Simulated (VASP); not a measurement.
An input for the unnamed code (written as the equivalent of a VASP run, and not itself run):

Unnamed-code input:
```yaml
crystal:
  lattice:
    - [11.3111370, 0.0000000, 0.0000000]
    - [0.0000000, 3.9287660, 0.0000000]
    - [0.0000000, 0.0000000, 4.5006270]
  atoms:
    - { symbol: Sn, position: [0.6216300, 0.2500000, 0.3695400] }
    - { symbol: Sn, position: [0.3783700, 0.7500000, 0.6304600] }
    - { symbol: Sn, position: [0.8783700, 0.7500000, 0.8695400] }
    - { symbol: Sn, position: [0.1216300, 0.2500000, 0.1304600] }
    - { symbol: S, position: [0.3475000, 0.2500000, 0.0106000] }
    - { symbol: S, position: [0.6525000, 0.7500000, 0.9894000] }
    - { symbol: S, position: [0.1525000, 0.7500000, 0.5106000] }
    - { symbol: S, position: [0.8475000, 0.2500000, 0.4894000] }
kpoints:
  mp_grid: { grid: [2, 5, 5] }
hamiltonian:
  xc: pbe
  pseudopotentials: { kind: paw }
magnetization: { noncollinear: true, spin_orbit: true }
scf:
  occupations: { method: gaussian, width: 0.01 }
  max_iter: 100
output: { forces: true, stress: true, eigenvalues: true }
```

Q: Translate this input to VASP (INCAR, KPOINTS, POSCAR, choice of POTCAR).

A: One answer among several that fit: 
**INCAR**
```
# general
SYSTEM        = SnS
PREC          = Accurate
ENCUT         = 300   # plane-wave cut-off (eV)
LREAL         = .FALSE.
LASPH         = .TRUE.

# electronic loop
EDIFF         = 1E-6   # SCF stop (eV)
NELM          = 100   # most electronic steps
ALGO          = Normal   # blocked Davidson
LMAXMIX       = 4

# smearing
ISMEAR        = 0   # Gaussian
SIGMA         = 0.01   # width (eV)

# functional
GGA           = PE   # PBE
GGA_COMPAT    = .FALSE.

# spin
MAGMOM        = 24*0.0
LSORBIT       = .TRUE.
LNONCOLLINEAR = .TRUE.

# ions
ISIF          = 2   # forces and stress, cell fixed

# output
LWAVE         = .FALSE.
LCHARG        = .FALSE.
LORBIT        = 11   # lm-projected
```

**POSCAR**
```
SnS
1
   11.3111370000     0.0000000000     0.0000000000
    0.0000000000     3.9287660000     0.0000000000
    0.0000000000     0.0000000000     4.5006270000
Sn S
4 4
Direct
  0.6216300000   0.2500000000   0.3695400000
  0.3783700000   0.7500000000   0.6304600000
  0.8783700000   0.7500000000   0.8695400000
  0.1216300000   0.2500000000   0.1304600000
  0.3475000000   0.2500000000   0.0106000000
  0.6525000000   0.7500000000   0.9894000000
  0.1525000000   0.7500000000   0.5106000000
  0.8475000000   0.2500000000   0.4894000000
```

**KPOINTS**
```
Automatic mesh
0
Gamma
2 5 5
0 0 0
```

POTCAR, in this order: Sn_d S (PBE.64 set). Program: vasp_ncl.

The two are equivalent in intent, not identical: each code has its own PAW files, so the cut-off isn't converted (ENCUT is set for VASP's; basis.ecutwfc is left out, and the unnamed code then takes the one that its files recommend); the unnamed code stops its SCF on the density residual and VASP on the energy change (EDIFF).

The structure comes from a computed database's SnS entry; how it stands against other phases isn't given here. The cell was not relaxed at this level. The run is one of a series of settings (GGA_COMPAT = .FALSE., LNONCOLLINEAR = .TRUE., LSORBIT = .TRUE., MAGMOM = 0.0 0.0 0.0 0.0 0.0 0.0 0.0 0.0 0.0 0.0 0.0 0.0 0.0 0.0 0.0 0.0 0.0 0.0 0.0 0.0 0.0 0.0 0.0 0.0, program vasp_ncl against the base run), some of them coarse on purpose.
